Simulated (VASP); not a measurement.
A cell of LiF (rock salt) near equilibrium:

```xyz
2
Lattice="0.0000 2.0277 2.0277 2.0277 0.0000 2.0277 2.0277 2.0277 0.0000" Properties=species:S:1:pos:R:3 pbc="T T T"
Li     0.0000     0.0000     0.0000
F      2.0277     2.0277     2.0277
```

Method: PBE GGA, VASP's PBE PAW potentials (set 64) (plane waves; VASP 6.6.1).

```json
[
 {"run": "as it is", "ΔE (meV/atom)": "0.0", "σxx": "-0.14", "σyy": "-0.14", "σzz": "-0.14", "largest shear component, with its sign (GPa)": "0.00", "gap (eV)": "8.91"},
 {"run": "after one change", "ΔE (meV/atom)": "0.2", "σxx": "-0.14", "σyy": "-0.14", "σzz": "-0.15", "largest shear component, with its sign (GPa)": "0.61", "gap (eV)": "8.88"}
]
```
Stress is in GPa, positive when the cell is compressed; gaps are those on the k-mesh, and 0.00 means metallic.

Question: Name the change that produced these shifts.
A. shear strain γ_xz = -4.0 %
B. shear strain γ_xy = -1.0 %
C. biaxial strain of -0.5 % in the yz plane
D. shear strain γ_xz = +4.0 %

Answer: B, shear strain γ_xy = -1.0 %

The compound is LiF in the rock salt structure.
